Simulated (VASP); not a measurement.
# HfRu2Cl (a cell with a defect) in VASP: single point with PBE

Aim: the single point of HfRu2Cl (a cell with a defect) with PBE.

Everything below comes from runs of VASP 6.6.1. Logs are shortened: lines on timing, memory, paths and dates and some standing lists are left out, and cuts for length are marked.

### 1 Starting point

The cell holds a defect, 4 atoms: a = 6.692 Å, b = 3.348 Å, c = 3.348 Å, α = 90.06°, β = 89.96°, γ = 89.98°.

The cell was built by a generator and needn't be a form met in nature.

### 2 Single point, PBE, non-collinear spin, typed start, spin-orbit coupling

Input file INCAR:

```
ALGO = Normal ; EDIFF = 1E-7
ENCUT = 520 ; GGA = PE
GGA_COMPAT = F ; ISIF = 2
ISMEAR = -1 ; LASPH = T
LCHARG = F ; LMAXMIX = 4
LORBIT = 11 ; LORBMOM = T
LREAL = F ; LSORBIT = T
LWAVE = F ; MAGMOM = 0.001 -0.001 2 0.001 -0.001 2 0 0 0 0 0 0
NBANDS = 59 ; NELM = 150
PREC = Accurate ; SIGMA = 0.0806
```

Input file KPOINTS:

```
Automatic mesh
0
Gamma
  3 5 5
  0.5 0 0
```

Input file POSCAR:

```
HfRu2Cl
1.0
    6.6922490000      0.0012590000      0.0025200000
    0.0006290000      3.3481900000     -0.0016580000
    0.0012600000     -0.0016580000      3.3484970000
Ru Hf Cl
2 1 1
Direct
    0.2586830000      0.4741490000      0.5148300000
    0.7417220000      0.5043400000      0.4820230000
    0.0042340000      0.0236970000      0.9934970000
    0.4980970000      0.9904730000      0.0021880000
```

Potentials or basis: VASP PAW PBE potentials, release 64 (Ru_pv, Hf_pv, Cl).

On the command line:

```console
> cat potpaw_PBE.64/Ru_pv/POTCAR potpaw_PBE.64/Hf_pv/POTCAR potpaw_PBE.64/Cl/POTCAR > POTCAR
> mpirun -np 1 vasp_ncl > vasp.out
```

OUTCAR:

```text
EDIFF = 1E-7
   ENCUT = 520
   GGA = PE
   ISIF = 2
   ISMEAR = -1
   LASPH = T
   LORBIT = 11
   LREAL = F
   LSORBIT = T
   NELM = 150
   PREC = Accurate

 ion  position               nearest neighbor table
   1  0.259  0.474  0.515-   3 2.78   4 2.80   4 2.85   4 2.87   3 2.87   4 2.92   3 2.97   3 3.06
                             2 3.24
   2  0.742  0.504  0.482-   4 2.81   4 2.86   4 2.89   3 2.89   3 2.94   4 2.94   3 2.96   3 3.01
                             1 3.24
   3  0.004  0.024  0.993-   1 2.78   1 2.87   2 2.89   2 2.94   2 2.96   1 2.97   2 3.01   1 3.06

   4  0.498  0.990  0.002-   1 2.80   2 2.81   1 2.85   2 2.86   1 2.87   2 2.89   1 2.92   2 2.94

  LATTYP: Found a triclinic cell.
 ALAT       =     3.3484976475
 B/A-ratio  =     2.2354735118
 C/A-ratio  =     0.9999082640
 COS(alpha) =     0.0001069991
 COS(beta)  =     0.0009902694
 COS(gamma) =     0.4480055020

  Lattice vectors:

 A1 = (  -0.0012600000,   0.0016580000,  -3.3484970000)
 A2 = (  -6.6935090000,   0.0003990000,  -3.3510170000)
 A3 = (   0.0006290000,   3.3481900000,  -0.0016580000)

Analysis of symmetry for initial positions (statically):
=====================================================================
 Subroutine PRICEL returns:
 Original cell was already a primitive cell.

 Routine SETGRP: Setting up the symmetry group for a
 triclinic supercell.

 Subroutine GETGRP returns: Found  1 space group operations
 (whereof  1 operations were pure point group operations)
 out of a pool of  2 trial point group operations.

The static configuration has the point symmetry C_1 .

Analysis of symmetry for dynamics (positions and initial velocities):
=====================================================================
 Subroutine PRICEL returns:
 Original cell was already a primitive cell.

 Routine SETGRP: Setting up the symmetry group for a
 triclinic supercell.

 Subroutine GETGRP returns: Found  1 space group operations
 (whereof  1 operations were pure point group operations)
 out of a pool of  2 trial point group operations.

The dynamic configuration has the point symmetry C_1 .

Analysis of structural, dynamic, and magnetic symmetry:
=====================================================================
 Subroutine PRICEL returns:
 Original cell was already a primitive cell.

 Routine SETGRP: Setting up the symmetry group for a
 triclinic supercell.

[... 1636 lines left out ...]
 -----------------------------------------------------------------------------------
    total drift:                                0.000095     -0.000200     -0.000022

  FREE ENERGIE OF THE ION-ELECTRON SYSTEM (eV)
  ---------------------------------------------------
  free  energy   TOTEN  =       -29.9562184133 eV

  energy  without entropy=      -29.8541851483  energy(sigma->0) =      -29.90520178

 orbital moment (x)

 # of ion     p       d       tot
 ----------------------------------------
  1        -0.000  -0.000  -0.000
  2        -0.000  -0.000  -0.000
  3        -0.000  -0.000  -0.000
  4        -0.000   0.000  -0.000
 ----------------------------------------
           -0.000  -0.000  -0.000

 orbital moment (y)

 # of ion     p       d       tot
 ----------------------------------------
  1        -0.000  -0.000  -0.000
  2        -0.000  -0.000  -0.000
  3        -0.000  -0.000  -0.000
  4         0.000   0.000   0.000
 ----------------------------------------
           -0.000  -0.000  -0.000

 orbital moment (z)

 # of ion     p       d       tot
 ----------------------------------------
  1         0.000   0.000   0.000
  2         0.000   0.000   0.000
  3         0.000   0.000   0.000
  4         0.000   0.000   0.000
 ----------------------------------------
            0.000   0.000   0.000

 Spin-Orbit-Coupling matrix elements

 Ion:    1  E_soc:     -0.2986222
 l=   1
     0.0000000    -0.0360741    -0.0361648
    -0.0360741     0.0000000    -0.0361639
    -0.0361648    -0.0361639     0.0000000
 l=   2
     0.0000000    -0.0026139     0.0000000    -0.0024238    -0.0106292
    -0.0026139     0.0000000    -0.0088863    -0.0026431    -0.0029817
     0.0000000    -0.0088863     0.0000000    -0.0083118     0.0000000
    -0.0024238    -0.0026431    -0.0083118     0.0000000    -0.0024186
    -0.0106292    -0.0029817     0.0000000    -0.0024186     0.0000000
 l=   3
     0.0000000     0.0000000     0.0000000     0.0000000     0.0000000     0.0000000     0.0000000
     0.0000000     0.0000000     0.0000000     0.0000000     0.0000000     0.0000000     0.0000000
     0.0000000     0.0000000     0.0000000     0.0000000     0.0000000     0.0000000     0.0000000
     0.0000000     0.0000000     0.0000000     0.0000000     0.0000000     0.0000000     0.0000000
[... 49 lines left out ...]
 l=   2
     0.0000000     0.0000000     0.0000000     0.0000000     0.0000000
     0.0000000     0.0000000     0.0000000     0.0000000     0.0000000
     0.0000000     0.0000000     0.0000000     0.0000000     0.0000000
     0.0000000     0.0000000     0.0000000     0.0000000     0.0000000
     0.0000000     0.0000000     0.0000000     0.0000000     0.0000000
 l=   3
     0.0000000     0.0000000     0.0000000     0.0000000     0.0000000     0.0000000     0.0000000
     0.0000000     0.0000000     0.0000000     0.0000000     0.0000000     0.0000000     0.0000000
     0.0000000     0.0000000     0.0000000     0.0000000     0.0000000     0.0000000     0.0000000
     0.0000000     0.0000000     0.0000000     0.0000000     0.0000000     0.0000000     0.0000000
     0.0000000     0.0000000     0.0000000     0.0000000     0.0000000     0.0000000     0.0000000
     0.0000000     0.0000000     0.0000000     0.0000000     0.0000000     0.0000000     0.0000000
     0.0000000     0.0000000     0.0000000     0.0000000     0.0000000     0.0000000     0.0000000

 total charge

# of ion       s       p       d       tot
------------------------------------------
    1        0.253   6.107   6.072  12.432
    2        0.248   6.101   6.052  12.401
    3        0.367   6.469   1.404   8.240
    4        1.631   3.344   0.000   4.975
--------------------------------------------------
tot          2.499  22.020  13.528  38.047

 magnetization (x)

# of ion       s       p       d       tot
------------------------------------------
    1       -0.000  -0.000  -0.000  -0.000
    2       -0.000  -0.000  -0.000  -0.000
    3        0.000   0.000   0.000   0.000
    4       -0.000  -0.000   0.000  -0.000
--------------------------------------------------
tot          0.000  -0.000  -0.000  -0.000

 magnetization (y)

# of ion       s       p       d       tot
------------------------------------------
    1        0.000   0.000  -0.000  -0.000
    2       -0.000  -0.000  -0.000  -0.000
    3        0.000   0.000   0.000   0.000
    4       -0.000  -0.000   0.000  -0.000
--------------------------------------------------
tot          0.000  -0.000  -0.000  -0.000

 magnetization (z)

# of ion       s       p       d       tot
------------------------------------------
    1       -0.000   0.000   0.000   0.000
    2       -0.000   0.000   0.000   0.000
    3       -0.000  -0.000  -0.000  -0.000
    4        0.000   0.000   0.000   0.000
--------------------------------------------------
tot         -0.000   0.000   0.000   0.000
```

stdout:

```text
POSCAR found type information on POSCAR RuHfCl
 POSCAR found :  3 types and       4 ions
 scaLAPACK will be used
 LDA part: xc-table for (Slater+PW92), standard interpolation
 POSCAR, INCAR and KPOINTS ok, starting setup
 FFT: planning ... GRIDC
 FFT: planning ... GRID_SOFT
 FFT: planning ... GRID
 WAVECAR not read
 entering main loop
```

Run time: 20 min. Hardware: 1 thread of Intel Xeon Platinum 8375C at 2.90GHz (Ice Lake), shared host; peak memory 0.66 GiB.

What came out:

```yaml
Free_energy: -29.9562 eV
Pressure: -16.2 GPa
Largest_force: 1.786 eV/Å
Net_moment: 0.00 μB per cell
Valence_electrons_inside_the_program's_atomic_spheres: Ru 12.43, 12.40; Hf 8.24; Cl 4.97
```

Forces on the atoms (eV/Å):
```
Ru  -1.688  0.012 -0.019
Ru   1.785  0.029 -0.054
Hf  -0.209 -0.150  0.050
Cl   0.112  0.108  0.023
```

Stress tensor (GPa, compression positive):
```
-15.86   0.62  -0.66
  0.62 -16.41  -0.14
 -0.66  -0.14 -16.38
```

Moments on the atoms (μB; x, y, z):
```
Ru  0.00 0.00 0.00
Ru  0.00 0.00 0.00
Hf  0.00 0.00 0.00
Cl  0.00 0.00 0.00
```

Caveat: the k mesh is coarse (spacing up to 0.38 Å⁻¹), so the values aren't converged; so large a pressure means that the cell lies far from this level's equilibrium, or that cutoff or potentials fall short.
